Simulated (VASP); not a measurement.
Si (diamond): the PBEsol gap over mesh and path against the volume, with the cell scaled uniformly; PBEsol's own equilibrium is at 20.075 Å³/atom. VASP (PAW), 400 eV cut-off, 9×9×9 Γ-centred mesh, Gaussian smearing of 0.050 eV, potentials Si.  Fit the value as a straight line in ln V.

```
V (Å³/atom)  PBEsol gap over mesh and path (eV)
-----------  ----------------------------------
18.268                                    0.276
18.871                                    0.344
19.473                                    0.406
20.075                                    0.463
20.678                                    0.516
21.28                                     0.564
```

Task: Fit the rows as the text says and predict the value at 17.666.

Result: The slope against ln V is 1.89 eV, the volume deformation potential of this gap. The line misses the rows by up to 0.005 and gives 0.218 at 17.666. The run gave 0.202, -0.016 from the line.

Left out are failed runs and those whose mesh is unfit for this quantity.

The compound is Si in the diamond structure.
